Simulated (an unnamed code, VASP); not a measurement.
# ZrSnSeS3 (1T-ZrSSe under 1T-SnS2, AC): VASP beside the unnamed code, part 2 of 2

Aim: how closely do two programs agree when they are given the same cell, functional and k mesh? Of the first pair: The structure shown is the start of the unnamed-code relaxation below; VASP solves that cell, so the two are compared at the walk's first step.

VASP 6.6.1 and the unnamed code.

So far: Starting point; the unnamed code: relaxation, PBE with D3(BJ); VASP: single point, PBE with D3(BJ), start cell, pair 1.

**3. VASP: single point, PBE with D3(BJ), start cell, pair 1 (continued)**

Level of this step: PBE with D3(BJ); plane waves and PAW (Se, Zr_sv, S, Sn_d) (VASP).

Numbers of over 12 decimals in the logs are rounded to 6 here.

From OUTCAR (step 3):

```text
ion  position               nearest neighbor table
   1  0.667  0.333  0.414-   2 2.79   2 2.79   2 2.79
   2  0.000  0.000  0.452-   3 2.64   3 2.64   3 2.64   1 2.79   1 2.79   1 2.79
   3  0.333  0.667  0.484-   2 2.64   2 2.64   2 2.64
   4  0.333  0.667  0.548-   6 2.33   6 2.33   6 2.33
   5  0.000  0.000  0.586-   6 2.33   6 2.33   6 2.33
   6  0.667  0.333  0.567-   4 2.33   4 2.33   4 2.33   5 2.33   5 2.33   5 2.33

  LATTYP: Found a hexagonal cell.
 ALAT       =     3.7200000000
 C/A-ratio  =    12.6928561828

 Subroutine GETGRP returns: Found  6 space group operations
 (whereof  6 operations were pure point group operations)

The static configuration has the point symmetry C_3v.

 Found     19 irreducible k-points:

   k-points           NKPTS =     19   k-points in BZ     NKDIM =     19   number of bands    NBANDS=     31

   dimension x,y,z NGX =    24 NGY =   24 NGZ =  320
   dimension x,y,z NGXF=    48 NGYF=   48 NGZF=  640

   ENCUT  =  400.0 eV  29.40 Ry    5.42 a.u.   6.07  6.07 77.00*2*pi/ulx,y,z

   NELECT =      50.0000    total number of electrons

 k-points in reciprocal lattice and weights: Automatic mesh
   0.00000000  0.00000000  0.00000000       0.007
   0.08333333  0.00000000  0.00000000       0.042
   0.16666667 -0.00000000  0.00000000       0.042
   0.25000000 -0.00000000  0.00000000       0.042
   0.33333333  0.00000000  0.00000000       0.042
   0.41666667  0.00000000  0.00000000       0.042
   0.50000000 -0.00000000  0.00000000       0.021
   0.08333333  0.08333333  0.00000000       0.042
   0.16666667  0.08333333  0.00000000       0.083
[...]
0.33333333  0.25000000  0.00000000       0.083
   0.33333333  0.33333333  0.00000000       0.014

 dipolmoment           0.000000      0.000000     -0.034780 electrons x Angstroem

 average (electrostatic) potential at core
       1 -60.2199       2 -87.3792       3 -93.8791       4 -94.4435       5 -94.4101
       6-110.3901

 E-fermi :  -2.6693

 k-point     1 :       0.0000    0.0000    0.0000
  band No.  band energies     occupation
    ...
     21      -5.2898      2.00000
     22      -5.0044      2.00000
     23      -3.9390      2.00000
     24      -2.7952      1.85081
     25      -2.7952      1.85081
     26      -1.9685      0.00000
     27      -1.5962      0.00000
     28      -1.5962      0.00000
     29      -1.2912      0.00000
     30       0.1977      0.00000
    ...

 k-point     2 :       0.0833    0.0000    0.0000
  band No.  band energies     occupation
    ...
     21      -5.2235      2.00000
     22      -4.5671      2.00000
     23      -3.7404      2.00000
     24      -3.3006      1.99999
     25      -2.9996      1.99730
     26      -1.5911      0.00000
     27      -1.5120      0.00000
     28      -1.3653      0.00000
     29      -1.1069      0.00000
     30       0.2179      0.00000
    ...

 k-point     3 :       0.1667   -0.0000    0.0000
  band No.  band energies     occupation
    ...
     21      -4.7112      2.00000
     22      -4.4171      2.00000
     23      -4.0838      2.00000
     24      -3.4088      2.00000
     25      -3.3374      2.00000
     26      -1.7539      0.00000
     27      -0.9557      0.00000
     28      -0.9272      0.00000
     29      -0.7786      0.00000
     30       0.2378      0.00000
    ...

 Edisp (eV)   -1.80687

  Total      14.36583    14.36583     7.49142     0.00000     0.00000     0.00000
  in kB      40.67452    40.67453    21.21075     0.00000     0.00000     0.00000
  external pressure =       34.19 kB  Pullay stress =        0.00 kB

  energy-cutoff  :      400.00
  volume of cell :      565.87
      direct lattice vectors                 reciprocal lattice vectors
     3.720000000  0.000000000  0.000000000     0.268817204  0.155201661  0.000000000
    -1.860000000  3.221615000  0.000000000     0.000000000  0.310403323  0.000000000
     0.000000000  0.000000000 47.217425000     0.000000000  0.000000000  0.021178622

 POSITION                                       TOTAL-FORCE (eV/Angst)
 -----------------------------------------------------------------------------------
      1.86000      1.07387     19.55000         0.000000     -0.000000      1.331555
     -0.00000      0.00000     21.32468        -0.000000     -0.000000     -0.093055
      0.00000      2.14774     22.85226        -0.000000     -0.000000     -1.688471
      0.00000      2.14774     25.85226         0.000000     -0.000000     -5.306823
     -0.00000      0.00000     27.66743        -0.000000      0.000000      5.767591
      1.86000      1.07387     26.75984         0.000000     -0.000000     -0.010797
 -----------------------------------------------------------------------------------
    total drift:                               -0.000000     -0.001278     -0.002468

  FREE ENERGIE OF THE ION-ELECTRON SYSTEM (eV)
  ---------------------------------------------------
  free  energy   TOTEN  =       -31.7653313739 eV

  energy  without entropy=      -31.7643746799  energy(sigma->0) =      -31.76485303

 vacuum level on the upper side and lower side of the slab         2.391         2.916

 total charge
# of ion       s       p       d       tot
------------------------------------------
    1        1.469   2.334   0.024   3.827
    2        2.160   6.000   1.393   9.553
    3        1.351   2.370   0.000   3.721
    4        1.364   2.520   0.000   3.885
    5        1.361   2.524   0.000   3.884
    6        1.025   1.386  10.364  12.774
--------------------------------------------------
tot          8.730  17.133  11.781  37.643

[... 3 further parts left out ...]
```

**4. Differences**

Known differences besides the potentials themselves: the unnamed code cuts the interaction across the vacuum, VASP repeats the sheet with a dipole correction (LDIPOL); the data sets hold 60 valence electrons in the unnamed code (on its default PAW (the set named soft_2) files) and 50 in VASP; the cutoff is 420 eV in the unnamed code and 400 eV in VASP. Total energies have different zeros and are not compared.

Forces (eV/Å; atoms numbered as in POSCAR):

| atom | unnamed code x, y, z | VASP x, y, z |
| --- | --- | --- |
| Se1 | 0.000, 0.000, 1.344 | 0.000, 0.000, 1.332 |
| Zr2 | 0.000, 0.000, -0.098 | 0.000, 0.000, -0.093 |
| S3 | 0.000, 0.000, -1.694 | 0.000, 0.000, -1.688 |
| S4 | 0.000, 0.000, -5.329 | 0.000, 0.000, -5.307 |
| S5 | 0.000, 0.000, 5.787 | 0.000, 0.000, 5.768 |
| Sn6 | 0.000, 0.000, -0.010 | 0.000, 0.000, -0.011 |

The forces differ by 7.8 meV/Å r.m.s., which is 0.4 % of the r.m.s. force of 1.916 eV/Å (both taken over all components). Where the cell holds vacuum, a pressure given here is an average over it and none of the material.

**5. The unnamed code: relaxation, PBE with D3(BJ)**

This run makes the geometry at which the two programs are then compared.

The structure compared here is the end of the unnamed-code relaxation.

This is the run of step 2 again, met here at its other cell.

**6. VASP: single point, PBE with D3(BJ), relaxed cell, pair 2**

The same cell, functional, mesh and smearing now go to VASP, with its own data sets.

Contents of INCAR:

```
SYSTEM = ZrSnSeS3
PREC = Accurate
ENCUT = 400
EDIFF = 1E-06
NELM = 120
ISMEAR = -1
SIGMA = 0.05
LREAL = .FALSE.
ALGO = Normal
GGA = PE
IVDW = 12
NBANDS = 31
LASPH = .TRUE.
LORBIT = 11
LWAVE = .FALSE.
LCHARG = .FALSE.
ISIF = 2
LDIPOL = .TRUE.
IDIPOL = 3
DIPOL = 0.5 0.5 0.508
LVHAR = .TRUE.
GGA_COMPAT = .FALSE.
EFERMI = MIDGAP
NELMDL = -8
KPAR = 2
```

Contents of POSCAR:

```
ZrSnSeS3
1.0
    3.6788294311      0.0000000000      0.0000000000
   -1.8394147156      3.1859597435      0.0000000000
    0.0000000000      0.0000000000     47.2174246241
Se Zr S Sn
1 1 3 1
Direct
    0.6666666667      0.3333333333      0.4067428950
    0.0000000000      1.0000000000      0.4418321443
    0.3333333334      0.6666666666      0.4716573362
    0.3333333334      0.6666666666      0.5452291179
    0.0000000000      1.0000000000      0.6078621856
    0.6666666667      0.3333333333      0.5765347846
```

Contents of KPOINTS:

```
Automatic mesh
0
Gamma
12 12 1
0 0 0
```

Potentials, in the order of the species: Se, Zr_sv, S and Sn_d (PBE family, release 64).

The run is started by

```console
> mpirun -np 2 vasp_std
```

Output:

```text
[... set-up lines as in an earlier step ...]
 entering main loop
       N       E                     dE             d eps       ncg     rms          rms(c)
DAV:   1     0.439577243121E+03    0.43958E+03   -0.18064E+04  1402   0.103E+03
DAV:   2     0.230055366483E+02   -0.41657E+03   -0.40788E+03  1643   0.275E+02
DAV:   3    -0.318428933312E+02   -0.54848E+02   -0.54537E+02  1520   0.117E+02
DAV:   4    -0.358483253981E+02   -0.40054E+01   -0.39970E+01  2092   0.277E+01
[...]
DAV:  27    -0.336810217863E+02   -0.31186E-05   -0.10544E-07   943   0.876E-04    0.451E-04
DAV:  28    -0.336810240074E+02   -0.22211E-05   -0.37907E-08   876   0.658E-04    0.283E-04
DAV:  29    -0.336810244546E+02   -0.44719E-06   -0.10646E-08   820   0.433E-04
   1 F= -.35354867E+02 E0= -.35354683E+02  d E =-.367371E-03
```

From OUTCAR (step 6):

```text
 Edisp (eV)   -1.67384

  Total      -0.08574    -0.08574    -0.03388     0.00000     0.00000     0.00000
  in kB      -0.24823    -0.24823    -0.09808     0.00000     0.00000     0.00000
  external pressure =       -0.20 kB  Pullay stress =        0.00 kB

 POSITION                                       TOTAL-FORCE (eV/Angst)
 -----------------------------------------------------------------------------------
      1.83941      1.06199     19.20535         0.000000     -0.000000     -0.018665
      0.00000      0.00000     20.86218         0.000000     -0.000000      0.006024
      0.00000      2.12397     22.27044        -0.000000      0.000000      0.011581
      0.00000      2.12397     25.74431        -0.000000     -0.000000      0.005254
      0.00000      0.00000     28.70169        -0.000000     -0.000000     -0.004220
      1.83941      1.06199     27.22249         0.000000     -0.000000      0.000026
 -----------------------------------------------------------------------------------
    total drift:                               -0.000001      0.000000     -0.000716

  FREE ENERGIE OF THE ION-ELECTRON SYSTEM (eV)
  ---------------------------------------------------
  free  energy   TOTEN  =       -35.3548667548 eV

  energy  without entropy=      -35.3544993836  energy(sigma->0) =      -35.35468307

[... 1 part as in an earlier step ...]

[... 2 further parts left out ...]
[key lines of the parts left out:]
E-fermi :  -2.7574
```

**7. Differences**

What differs besides the data sets and the points named for the pairs above, as far as they apply: the data sets hold 60 valence electrons in the unnamed code (on its default PAW (the set named soft_2) files) and 50 in VASP. Total energies have different zeros and are not compared.

Compared:

| quantity | unnamed code | VASP | difference |
| --- | --- | --- | --- |
| gap on the k mesh (eV) | 0.395 | 0.401 | -0.006 |

The largest component of a force difference here is 19 meV/Å. A gap on the mesh is an upper bound, since the band edges may lie between its points. Where the cell holds vacuum, a pressure given here is an average over it and none of the material.

**8. Summary of results**

```json
{"r.m.s. force difference (single point, PBE with D3(BJ), start cell, pair 1)": "0.41 % of the r.m.s. force", "difference in gap on the k mesh (single point, PBE with D3(BJ), relaxed cell, pair 2)": "-0.0059 eV"}
```

**Reading.** The r.m.s. force difference is 0.41 % of the r.m.s. force (single point, PBE with D3(BJ), start cell, pair 1), within the 3 % picked in this series as the mark of a large difference. The data sets hold unlike numbers of valence electrons (60 in the unnamed code and 50 in VASP), so part of the differences may come from the potentials. How closely two codes agree says nothing of how well the functional describes the real material.

[Lines on the potential files, build, host, timing and source positions are cut from VASP's logs without a mark.]

[Logs are printed without paths, hosts, clocks, repeated set-up lines and the standing remarks that a program may print on its own settings, such as how far it seeks lower states.]

[Hosts, paths, dates, database ids (printed as entryN), source tags and the programs' standing remarks are cut or masked in the printed files.]

[VASP runs that did not converge can be left out without a line of their own.]
